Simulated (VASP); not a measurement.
Data:

```xyz
2
Lattice="0.0000 2.9605 2.9605 2.9605 0.0000 2.9605 2.9605 2.9605 0.0000" Properties=species:S:1:pos:R:3 pbc="T T T"
Cd     0.0000     0.0000     0.0000
S      1.4803     1.4803     1.4803
```

Level of theory: PBE GGA with spin-orbit coupling, VASP's PBE PAW potentials (set 64) (plane waves; VASP). Settings: 400 eV cut-off, 7×7×7 Γ-centred mesh, Gaussian smearing of 0.050 eV, potentials Cd S.

Problem. The job: CdS (zinc blende), 2 atoms, PBE+SOC, static run, 400 eV, 7×7×7 Γ-centred mesh, plus bands along high-symmetry lines (6 segments of 8 k-points) in the same run. Roughly how much core time does it take on a busy server core?

Solution. About 3 core-minutes (one run on a shared machine, a rough figure). It had 30 irreducible k-points on the mesh, 26 bands, up to 1906 plane-wave coefficients per band (both spinor components together) and 14 electronic steps.

The compound is CdS in the zinc blende structure, a metastable form; wurtzite is the usual one. It was relaxed first, which changed the volume by +5 %.
